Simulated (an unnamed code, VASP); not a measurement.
**One calculation of TaSe2, two programs**

The input INCAR:

```
ALGO = Normal
DIPOL = 0.5 0.5 0.428
EDIFF = 1E-6
ENCUT = 400
GGA = PS
GGA_COMPAT = F
IDIPOL = 3
ISIF = 2
ISMEAR = 0
IVDW = 12
LASPH = T
LCHARG = F
LDIPOL = T
LREAL = F
LWAVE = F
NBANDS = 18
NELM = 120
NELMDL = -8
PREC = Accurate
SIGMA = 0.04
```

File KPOINTS:

```
k-points
0
Gamma
  12 12 1
```

POSCAR

```
TaSe2
1.0
    3.3554740626      0.0000000000      0.0000000000
   -1.6777370313      2.9059257800      0.0000000000
    0.0000000000      0.0000000000     21.5400000000
Se Ta
2 1
Direct
    0.6666666667      0.3333333333      0.3500364296
    0.6666666667      0.3333333333      0.5062753294
    0.3333333333      0.6666666667      0.4284014177
```

Input for the unnamed code:

```yaml
crystal:
  lattice:
    - [3.3554740626, 0.0, 0.0]
    - [-1.6777370313, 2.90592578, 0.0]
    - [0.0, 0.0, 21.54]
  atoms:
    - { symbol: Se, position: [0.6666666667, 0.3333333333, 0.3500364296] }
    - { symbol: Ta, position: [0.3333333333, 0.6666666667, 0.4284014177] }
    - { symbol: Se, position: [0.6666666667, 0.3333333333, 0.5062753294] }
basis:
  ecutwfc: 420
kpoints:
  mp_grid: { grid: [12, 12, 1] }
hamiltonian:
  xc: pbesol
  dispersion: d3bj
  pseudopotentials: { kind: paw, paw: { folder: soft_1 } }
scf:
  occupations: { method: gaussian, width: 0.04 }
  n_extra_bands: 7
  max_iter: 160
output:
  forces: true
  eigenvalues: true
  write_density: true
  write_potential: true
  elf: true
  volumetric_format: npy
efield:
  axis: 3
  dipole_correction: true
```

Alike in both runs: task single point; functional PBEsol; dispersion D3(BJ); k mesh 12 × 12 × 1; occupations gaussian, width 0.04 eV; no spin polarisation.

```csv
,VASP,unnamed code
version,VASP 6.6.1,unnamed code
potentials or method,"VASP PAW PBE potentials, release 64 (Se, Ta_pv)","scalar-relativistic, plane waves, PAW"
plane-wave cutoff (eV),400,420
valence electrons in the cell,23,45
```

|  | VASP | unnamed code | unnamed code less VASP |
| --- | --- | --- | --- |
| gap on the k mesh at the Fermi level (eV) | none | none | - |
| rms of the force components (eV/Å) | 0.060 | 0.049 | -0.0104 |

VASP's potentials were made for PBE, not for PBEsol, and the unnamed code warns of the same on its side. A gap of «none» marks a metal or a gap that the smearing closes. VASP's potentials hold 23 valence electrons a cell and the unnamed code's 45, so a difference there can come from the potentials and not from the codes. The unnamed code's warnings: xc potential rough in thin density.

Neither program's run includes spin-orbit coupling.

Time and hardware:

|  | unnamed code | VASP |
| --- | --- | --- |
| wall time | 5 s | not given |
| run on | 2 threads | 1 core |
| processor | Intel Xeon Platinum 8559C (Emerald Rapids) | Intel Xeon 8481C |
| launch command | `dft run input.yaml --threads 2 --pin off --max-ram 5120MiB --backend cpu --events-out ev --progress --plain --runs-dir out` | `mpirun -np 1 vasp_std > vasp.out` |

Each time is that of a single run on a host shared with other jobs, which can slow it. A run may also have computed things that aren't shown. The unnamed code was a development build. These times show the scale of the cost.
